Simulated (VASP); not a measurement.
# AsO2 (fluorite type) (Fm-3m) in VASP: notebook

Runs on AsO2 (fluorite type). Level: r2SCAN. Tasks: single point.

Program: VASP 6.6.1. These are calculated values, not measurements. Logs are shortened: lines on timing, memory, paths and dates and some standing lists are left out, and cuts for length are marked.

## Step 1: The cell of the first run

Symmetry: Fm-3m, No. 225, cubic system. The conventional cell has a = 4.929 Å, b = 4.929 Å, c = 4.929 Å, α = 90.00°, β = 90.00°, γ = 90.00°. As (site symmetry m-3m) has 8 O at 2.13 Å within 2.8 Å. Within 2.8 Å of O (site symmetry -43m) lie 4 As at 2.13 Å and 6 O at 2.46 Å.

## Step 2: Single point, r2SCAN

POSCAR

```
AsO2
1.0
    0.0000000000      2.4643088267      2.4643088267
    2.4643088267      0.0000000000      2.4643088267
    2.4643088267      2.4643088267      0.0000000000
As O
1 2
Direct
    0.0000000000      0.0000000000      0.0000000000
    0.2500000000      0.2500000000      0.2500000000
    0.7500000000      0.7500000000      0.7500000000
```

INCAR.step1

```
SYSTEM = AsO2
ALGO = Normal
EDIFF = 1E-5
ENCUT = 660
GGA = PE
GGA_COMPAT = .False.
ISMEAR = -1
LASPH = .True.
LCHARG = .False.
LREAL = .False.
LWAVE = .True.
NBANDS = 16
NELM = 120
PREC = Accurate
SIGMA = 0.1
```

INCAR.step2

```
SYSTEM = AsO2
ALGO = Normal
EDIFF = 1E-6
ENCUT = 660
GGA_COMPAT = .False.
ISIF = 2
ISMEAR = -1
ISTART = 1
LASPH = .True.
LCHARG = .False.
LMIXTAU = .True.
LREAL = .False.
LWAVE = .False.
METAGGA = R2SCAN
NBANDS = 16
NELM = 120
PREC = Accurate
SIGMA = 0.1
```

KPOINTS

```
k-points
0
Gamma
  12 12 12
  0 0 0
```

Potentials or basis: VASP PAW PBE potentials, release 64 (As, O).

On the command line:

```sh
> cat potpaw_PBE.64/As/POTCAR potpaw_PBE.64/O/POTCAR > POTCAR
> cp INCAR.step1 INCAR
> mpirun -np 1 vasp_std > vasp.out
> cp INCAR.step2 INCAR
> mpirun -np 1 vasp_std > vasp.out
```

OUTCAR:

```text
SYSTEM = AsO2
   EDIFF = 1E-6
   ENCUT = 660
   ISIF = 2
   ISMEAR = -1
   ISTART = 1
   LASPH = .True.
   LREAL = .False.
   METAGGA = R2SCAN
   NELM = 120
   PREC = Accurate

 ion  position               nearest neighbor table
   1  0.000  0.000  0.000-   3 2.13   3 2.13   3 2.13   2 2.13   3 2.13   2 2.13   2 2.13   2 2.13

   2  0.250  0.250  0.250-   1 2.13   1 2.13   1 2.13   1 2.13
   3  0.750  0.750  0.750-   1 2.13   1 2.13   1 2.13   1 2.13

  LATTYP: Found a face centered cubic cell.
 ALAT       =     4.9286176534

  Lattice vectors:

 A1 = (   0.0000000000,   2.4643088267,   2.4643088267)
 A2 = (   2.4643088267,   0.0000000000,   2.4643088267)
 A3 = (   2.4643088267,   2.4643088267,   0.0000000000)

Analysis of symmetry for initial positions (statically):
=====================================================================
 Subroutine PRICEL returns:
 Original cell was already a primitive cell.

 Routine SETGRP: Setting up the symmetry group for a
 face centered cubic supercell.

 Subroutine GETGRP returns: Found 48 space group operations
 (whereof 48 operations were pure point group operations)
 out of a pool of 48 trial point group operations.

The static configuration has the point symmetry O_h .

Analysis of symmetry for dynamics (positions and initial velocities):
=====================================================================
 Subroutine PRICEL returns:
 Original cell was already a primitive cell.

 Routine SETGRP: Setting up the symmetry group for a
 face centered cubic supercell.

 Subroutine GETGRP returns: Found 48 space group operations
 (whereof 48 operations were pure point group operations)
 out of a pool of 48 trial point group operations.

The dynamic configuration has the point symmetry O_h .

 Subroutine INISYM returns: Found 48 space group operations
 (whereof 48 operations are pure point group operations),
 and found     1 'primitive' translations

----------------------------------------------------------------------------------------

                                     Primitive cell

  volume of cell :      29.9306

  direct lattice vectors                    reciprocal lattice vectors
     0.000000000  2.464308827  2.464308827    -0.202896648  0.202896648  0.202896648
     2.464308827  0.000000000  2.464308827     0.202896648 -0.202896648  0.202896648
     2.464308827  2.464308827  0.000000000     0.202896648  0.202896648 -0.202896648

[... 85 lines left out ...]
   EDIFF  = 0.1E-05   stopping-criterion for ELM
   LREAL  =      F    real-space projection
   EDIFFG = 0.1E-04   stopping-criterion for IOM
   NSW    =      0    number of steps for IOM
   IBRION =     -1    ionic relax: 0-MD 1-quasi-New 2-CG
   NFREE  =      0    steps in history (QN), initial steepest desc. (CG)
   ISIF   =      2    stress and relaxation
   ISYM   =      2    0-nonsym 1-usesym 2-fastsym
   POTIM  = 0.5000    time-step for ionic-motion
   TEBEG  =    0.0;   TEEND  =   0.0 temperature during run
   PSTRESS=    0.0 pullay stress
   NELECT =      17.0000    total number of electrons
   NUPDOWN=      -1.0000    fix difference up-down
   EMIN   =  10.00;   EMAX   =-10.00  energy-range for DOS
   EFERMI =   0.00;   METHOD = LEGACY
   ISMEAR =    -1;   SIGMA  =   0.10  broadening in eV -4-tet -1-fermi 0-gaus
   EFERMI_NEDOS =   21; number of points for ismear=-14 and -15
   IALGO  =     38    algorithm
   IMIX   =      4    mixing-type and parameters
     AMIX     =   0.40;   BMIX     =  1.00
     AMIX_MAG =   1.60;   BMIX_MAG =  1.00
  volume/ion in A,a.u.               =       9.98        67.33
  Fermi-wavevector in a.u.,A,eV,Ry     =   1.355770  2.562034 25.009035  1.838112
  Thomas-Fermi vector in A             =   2.482830
   LORBIT       =      0    0 simple, 1 ext, 2 COOP (PROOUT), +10 PAW based schemes
   METAGGA = R2SCAN    functional components
   LHFCALC =     F    Hartree Fock is set to
   AEXX    =    0.0000 exact exchange contribution
   IVDW    =     0    specifies the selected vdW correction
   LEPSILON=     F    determine dielectric tensor
   LRPA    =     F    only Hartree local field effects (RPA)
 non-spin polarized calculation
  energy-cutoff  :      660.00
  volume of cell :       29.93
 maximum number of plane-waves:      1179
 NGX is ok and might be reduce to    30
   NGX = 15   NGY = 15   NGZ = 15

 number of electron      17.0000004 magnetization

 Free energy of the ion-electron system (eV)
  ---------------------------------------------------
  ext. energy  EPLUGINS =         0.00000000
  ---------------------------------------------------
  free energy    TOTEN  =       -27.86680717 eV

  energy without entropy =      -27.82639119  energy(sigma->0) =      -27.84659918

 E-fermi :   6.2947     XC(G=0): -12.2499

 val. band max:        6.2916944927   @ k =  -0.2500   0.0833   0.0000
 cond. band min:       6.3022731606   @ k =  -0.2500   0.5000   0.2500
 fundamental gap:      0.0105786679
 Fermi energy:         6.2946651208

 k-point     1 :       0.0000    0.0000    0.0000
  band No.  band energies     occupation
      1     -16.5438      2.00000
      2     -11.6232      2.00000
      3       0.7372      2.00000
      4       1.1854      2.00000
      5       1.1854      2.00000
      6       1.1854      2.00000
[... 433 lines left out ...]
      3      -4.9788      2.00000
      4      -0.3902      2.00000
      5       0.0281      2.00000
      6       1.3571      2.00000
[... 8 lines left out ...]
     15      23.3980      0.00000
     16      24.7779      0.00000

 [... further k-points ...]

------------------------ aborting loop because EDIFF is reached ----------------------------------------

  FORCE on cell =-STRESS in cart. coord.  units (eV):
  Direction    XX          YY          ZZ          XY          YZ          ZX
  --------------------------------------------------------------------------------------
  -------------------------------------------------------------------------------------
  Total        0.3930418      0.3930418      0.3930418     -0.0000000      0.0000000      0.0000000
  in kB       21.0394304     21.0394304     21.0394304     -0.0000000      0.0000000      0.0000000
  external PRESSURE =      21.0394304 kB  Pullay stress =       0.0000000 kB

 VOLUME and BASIS-vectors are now :
 -----------------------------------------------------------------------------
  energy-cutoff  :      660.00
  volume of cell :       29.93
      direct lattice vectors                 reciprocal lattice vectors
     0.000000000  2.464308827  2.464308827    -0.202896648  0.202896648  0.202896648
     2.464308827  0.000000000  2.464308827     0.202896648 -0.202896648  0.202896648
     2.464308827  2.464308827  0.000000000     0.202896648  0.202896648 -0.202896648

 POSITION                                       TOTAL-FORCE (eV/Angst)
 -----------------------------------------------------------------------------------
      0.00000      0.00000      0.00000        -0.000000     -0.000000     -0.000000
      1.23215      1.23215      1.23215         0.000000      0.000000      0.000000
      3.69646      3.69646      3.69646        -0.000000     -0.000000     -0.000000
 -----------------------------------------------------------------------------------
    total drift:                               -0.000000      0.000000      0.000000

  FREE ENERGIE OF THE ION-ELECTRON SYSTEM (eV)
  ---------------------------------------------------
  free  energy   TOTEN  =       -27.8668071693 eV

  energy  without entropy=      -27.8263911928  energy(sigma->0) =      -27.84659918
```

OSZICAR.step1:

```text
N       E                     dE             d eps       ncg     rms          rms(c)
DAV:   1     0.739906421237E+02    0.73991E+02   -0.10206E+04  2304   0.120E+03
DAV:   2    -0.154323572662E+02   -0.89423E+02   -0.82582E+02  3008   0.238E+02
DAV:   3    -0.183861949051E+02   -0.29538E+01   -0.29453E+01  2920   0.417E+01
DAV:   4    -0.183966941161E+02   -0.10499E-01   -0.10499E-01  2920   0.274E+00
DAV:   5    -0.183967351229E+02   -0.41007E-04   -0.41007E-04  2936   0.156E-01    0.103E+01
DAV:   6    -0.158953999251E+02    0.25013E+01   -0.57098E+00  2376   0.219E+01    0.400E+00
DAV:   7    -0.158922234827E+02    0.31764E-02   -0.43697E-01  2768   0.516E+00    0.253E+00
DAV:   8    -0.158919705737E+02    0.25291E-03   -0.77603E-02  2608   0.256E+00    0.653E-01
DAV:   9    -0.158868206749E+02    0.51499E-02   -0.10894E-02  2864   0.927E-01    0.106E-01
DAV:  10    -0.158869502762E+02   -0.12960E-03   -0.12834E-03  2432   0.264E-01    0.405E-02
DAV:  11    -0.158869520212E+02   -0.17449E-05   -0.10719E-05  2680   0.289E-02
   1 F= -.15886952E+02 E0= -.15866168E+02  d E =-.415682E-01
```

It took 5 min on 1 thread of Intel Xeon 8481C, shared host; peak memory 0.2 GiB.

Results:

```
Free energy            : -27.8668 eV
Pressure               : 2.1 GPa
Band gap on the k mesh : zero (an odd number of electrons rules out a gap without spin polarisation)
```

Caveat: the PAW data sets were made with another functional, which shifts forces and pressure a little; an odd number of electrons without spin polarisation forces a metal; a magnetic or distorted state may lie lower.

## Step 3: Single point, r2SCAN

This run uses another cell than the first one, of 10.29 Å³/atom.

POSCAR

```
AsO2
1.0
    0.0000000000      2.4899805579      2.4899805579
    2.4899805579      0.0000000000      2.4899805579
    2.4899805579      2.4899805579      0.0000000000
As O
1 2
Direct
    0.0000000000      0.0000000000      0.0000000000
    0.2500000000      0.2500000000      0.2500000000
    0.7500000000      0.7500000000      0.7500000000
```

INCAR.step1

```
SYSTEM = AsO2
PREC = Accurate ; ENCUT = 660
ISMEAR = -1 ; SIGMA = 0.1
LREAL = .FALSE. ; LASPH = .TRUE.
NELM = 120 ; NBANDS = 16
GGA = PE ; ALGO = Normal
EDIFF = 1E-5 ; LWAVE = .TRUE.
LCHARG = .FALSE. ; GGA_COMPAT = .FALSE.
```

INCAR.step2

```
SYSTEM = AsO2
PREC = Accurate ; ENCUT = 660
EDIFF = 1E-6 ; ISMEAR = -1
SIGMA = 0.1 ; LREAL = .FALSE.
LASPH = .TRUE. ; NELM = 120
ALGO = Normal ; ISIF = 2
LWAVE = .FALSE. ; LCHARG = .FALSE.
METAGGA = R2SCAN ; LMIXTAU = .TRUE.
NBANDS = 16 ; ISTART = 1
GGA_COMPAT = .FALSE.
```

KPOINTS

```
Automatic mesh
0
G
  12 12 12
  0 0 0
```

Potentials or basis: VASP PAW PBE potentials, release 64 (As, O).

On the command line:

```sh
> cat potpaw_PBE.64/As/POTCAR potpaw_PBE.64/O/POTCAR > POTCAR
> cp INCAR.step1 INCAR
> mpirun -np 1 vasp_std > vasp.out
> cp INCAR.step2 INCAR
> mpirun -np 1 vasp_std > vasp.out
```

It took 3.7 min on 1 thread of Intel Xeon 8481C, shared host; peak memory 0.2 GiB.

It converged, with:

```yaml
Free_energy: -27.8643 eV
Pressure: -3.7 GPa
Band_gap_on_the_k_mesh: zero (an odd number of electrons rules out a gap without spin polarisation)
```

Levels at points of the mesh, in eV from the Fermi level:
| k point | band 7 | band 8 | band 9 | band 10 | band 11 | band 12 |
| --- | --- | --- | --- | --- | --- | --- |
| (0.00, 0.00, 0.00) | -3.08 | -3.08 | -3.08 | 3.39 | 3.39 | 3.39 |
| (0.50, 0.00, 0.00) | -3.79 | -3.79 | 0.97 | 6.05 | 6.05 | 6.41 |
| (0.50, 0.50, 0.00) | -1.46 | -1.28 | -0.92 | 3.60 | 7.86 | 7.86 |

Caveat: the cell stands under tension; the PAW data sets were made with another functional, which shifts forces and pressure a little; an odd number of electrons without spin polarisation forces a metal; a magnetic or distorted state may lie lower.

## Step 4: Single point, r2SCAN

This run uses another cell than the first one, of 10.29 Å³/atom.

POSCAR is that of step 3.

INCAR.step1

```
ALGO     = Normal         # electronic algorithm
EDIFF    = 1E-5           # SCF threshold, eV
ENCUT    = 660            # plane-wave cutoff, eV
GGA      = PE             # functional
GGA_COMPAT= F            
ISMEAR   = -1             # smearing method
LASPH    = T              # aspherical terms in the spheres
LCHARG   = F              # write CHGCAR
LREAL    = F              # projectors in reciprocal space
LWAVE    = T              # write WAVECAR
NBANDS   = 16             # bands
NELM     = 120            # most SCF steps
PREC     = Accurate       # precision mode
SIGMA    = 0.1            # smearing width, eV
```

INCAR.step2

```
ALGO     = Normal         # electronic algorithm
EDIFF    = 1E-6           # SCF threshold, eV
ENCUT    = 660            # plane-wave cutoff, eV
GGA_COMPAT= F            
ISIF     = 2              # what is computed and relaxed
ISMEAR   = -1             # smearing method
ISTART   = 1            
LASPH    = T              # aspherical terms in the spheres
LCHARG   = T              # write CHGCAR
LELF     = T              # ELF
LMIXTAU  = T            
LREAL    = F              # projectors in reciprocal space
LVHAR    = T            
LWAVE    = F              # write WAVECAR
METAGGA  = R2SCAN         # meta-GGA
NBANDS   = 16             # bands
NELM     = 120            # most SCF steps
PREC     = Accurate       # precision mode
SIGMA    = 0.1            # smearing width, eV
```

KPOINTS

```
k-points
0
Gamma
  12 12 12
```

On the command line:

```sh
> cat potpaw_PBE.64/As/POTCAR potpaw_PBE.64/O/POTCAR > POTCAR
> cp INCAR.step1 INCAR
> mpirun -np 1 vasp_std > vasp.out
> cp INCAR.step2 INCAR
> mpirun -np 1 vasp_std > vasp.out
```

Run time: 6.6 min. Hardware: 1 thread of Intel Xeon 8481C, shared host; peak memory 0.2 GiB.

Results (log left out):

| Item | Value |
| --- | --- |
| Free energy | -27.8643 eV |
| Pressure | -3.7 GPa |
| Band gap on the k mesh | zero (an odd number of electrons rules out a gap without spin polarisation) |

Levels at points of the mesh, in eV from the Fermi level:
| k point | band 5 | band 6 | band 7 | band 8 | band 9 | band 10 | band 11 | band 12 | band 13 | band 14 |
| --- | --- | --- | --- | --- | --- | --- | --- | --- | --- | --- |
| (0.00, 0.00, 0.00) | -4.80 | -4.80 | -3.08 | -3.08 | -3.08 | 3.39 | 3.39 | 3.39 | 11.47 | 13.42 |
| (0.50, 0.00, 0.00) | -5.31 | -5.31 | -3.79 | -3.79 | 0.97 | 6.05 | 6.05 | 6.41 | 12.76 | 14.03 |
| (0.50, 0.50, 0.00) | -7.50 | -1.46 | -1.46 | -1.28 | -0.92 | 3.60 | 7.86 | 7.86 | 9.35 | 16.64 |

Caveat: the cell stands under tension; the PAW data sets were made with another functional, which shifts forces and pressure a little; an odd number of electrons without spin polarisation forces a metal; a magnetic or distorted state may lie lower.

## Step 5: Single point, r2SCAN

This run uses another cell than the first one, of 10.61 Å³/atom.

POSCAR

```
AsO2
1.0
    0.0000000000      2.5151335791      2.5151335791
    2.5151335791      0.0000000000      2.5151335791
    2.5151335791      2.5151335791      0.0000000000
As O
1 2
Direct
    0.0000000000      0.0000000000      0.0000000000
    0.2500000000      0.2500000000      0.2500000000
    0.7500000000      0.7500000000      0.7500000000
```

INCAR.step1

```
SYSTEM = AsO2
ALGO = Normal ; EDIFF = 1E-5
ENCUT = 660 ; GGA = PE
GGA_COMPAT = .FALSE. ; ISMEAR = -1
LASPH = .TRUE. ; LCHARG = .FALSE.
LREAL = .FALSE. ; LWAVE = .TRUE.
NBANDS = 16 ; NELM = 120
PREC = Accurate ; SIGMA = 0.1
```

INCAR.step2

```
SYSTEM = AsO2
ALGO = Normal ; EDIFF = 1E-6
ENCUT = 660 ; GGA_COMPAT = .FALSE.
ISIF = 2 ; ISMEAR = -1
ISTART = 1 ; LASPH = .TRUE.
LCHARG = .FALSE. ; LMIXTAU = .TRUE.
LREAL = .FALSE. ; LWAVE = .FALSE.
METAGGA = R2SCAN ; NBANDS = 16
NELM = 120 ; PREC = Accurate
SIGMA = 0.1
```

KPOINTS

```
k-points
0
G
  12 12 12
  0 0 0
```

On the command line:

```sh
> cat potpaw_PBE.64/As/POTCAR potpaw_PBE.64/O/POTCAR > POTCAR
> cp INCAR.step1 INCAR
> mpirun -np 1 vasp_std > vasp.out
> cp INCAR.step2 INCAR
> mpirun -np 1 vasp_std > vasp.out
```

It took 3.4 min on 1 thread of Intel Xeon (Emerald Rapids), shared host; peak memory 0.2 GiB.

It converged, with:

| Property | Result |
| --- | --- |
| Free energy | -27.8300 eV |
| Pressure | -8.6 GPa |
| Band gap on the k mesh | zero (an odd number of electrons rules out a gap without spin polarisation) |

Levels at points of the mesh, in eV from the Fermi level:
```tsv
k point	band 7	band 8	band 9	band 10	band 11	band 12
(0.00, 0.00, 0.00)	-2.88	-2.88	-2.88	3.43	3.43	3.43
(0.50, 0.00, 0.00)	-3.54	-3.54	0.93	5.96	5.96	6.27
(0.50, 0.50, 0.00)	-1.30	-1.21	-0.79	3.48	7.67	7.67
```

Caveat: the cell stands under tension; the PAW data sets were made with another functional, which shifts forces and pressure a little; an odd number of electrons without spin polarisation forces a metal; a magnetic or distorted state may lie lower.

## Step 6: The runs side by side

| cell | gap on the mesh (eV) | pressure (GPa) |
| --- | --- | --- |
| a = 3.485 Å, angles 60.0°, 3 atoms | none | 2.1 |
| a = 3.521 Å, angles 60.0°, 3 atoms | none | -3.7 |
| a = 3.557 Å, angles 60.0°, 3 atoms | none | -8.6 |

Alike in all rows: task single point; level r2SCAN; potentials or basis VASP PAW PBE potentials, release 64 (As, O); no spin polarisation; k mesh 12 × 12 × 12; cutoff (eV) 660; smearing fermi-dirac 0.1 eV.

Caveats: the PAW data sets were made with another functional, which shifts forces and pressure a little; an odd number of electrons without spin polarisation forces a metal; a magnetic or distorted state may lie lower; the cell stands under tension (at least some runs).

Total energies depend on the potentials used, so only differences within one code and one set of settings carry meaning.

The gap in the log of VASP goes by the Fermi energy; the results here count the filled bands.